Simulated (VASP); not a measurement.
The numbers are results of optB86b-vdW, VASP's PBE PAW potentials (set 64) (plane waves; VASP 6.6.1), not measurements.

A VASP calculation is set up with these files.

### POSCAR
```
TlBr
4.0017650
  0.9999999732   0.0000000000   0.0000000000
  0.0000000000   0.9999999732   0.0000000000
  0.0000000000   0.0000000000   0.9999999732
Tl Br
1 1
Cart
  0.0000000000   0.0000000000   0.0000000000
  0.4999999866   0.4999999866   0.4999999866
```

INCAR:
```
AGGAC  =  0.0
ALGO  =  Normal
EDIFF  =  1E-7
ENCUT  =  520
GGA  =  MK
ISIF  =  2
ISMEAR  =  0
LASPH  =  T
LCHARG  =  F
LMAXMIX  =  4
LREAL  =  F
LUSE_VDW  =  T
LWAVE  =  F
NELM  =  100
PARAM1  =  0.1234
PARAM2  =  1.0
PREC  =  Accurate
SIGMA  =  0.05
SYSTEM  =  TlBr
```

KPOINTS:
```
Automatic mesh
0
Gamma
7 7 7
0 0 0
```

POTCAR, in this order: Tl_d Br (PBE.64 set). Program: vasp_std.

**Question.** Predict the energy per atom (σ→0).

**Answer.** 
The energy per atom (σ→0) comes out as -0.439 eV/atom.

### OSZICAR
```
...
DAV:   8    -0.877101558993E+00   -0.12876E-02   -0.18640E-02   590   0.101E+00    0.135E-01
DAV:   9    -0.876846996299E+00    0.25456E-03   -0.15933E-03   668   0.240E-01    0.718E-02
DAV:  10    -0.877010825388E+00   -0.16383E-03   -0.42709E-04   584   0.125E-01    0.217E-02
DAV:  11    -0.877008365183E+00    0.24602E-05   -0.41274E-05   614   0.481E-02    0.581E-03
DAV:  12    -0.877009311014E+00   -0.94583E-06   -0.31221E-06   602   0.128E-02    0.199E-03
DAV:  13    -0.877009463322E+00   -0.15231E-06   -0.22413E-07   624   0.375E-03    0.454E-04
DAV:  14    -0.877009519915E+00   -0.56593E-07   -0.15981E-08   328   0.992E-04
   1 F= -.87700952E+00 E0= -.87700952E+00  d E =-.271707E-11
```

The compound is TlBr in the CsCl type structure. This cell is one point of a volume scan, at 1.03 of the reference volume.
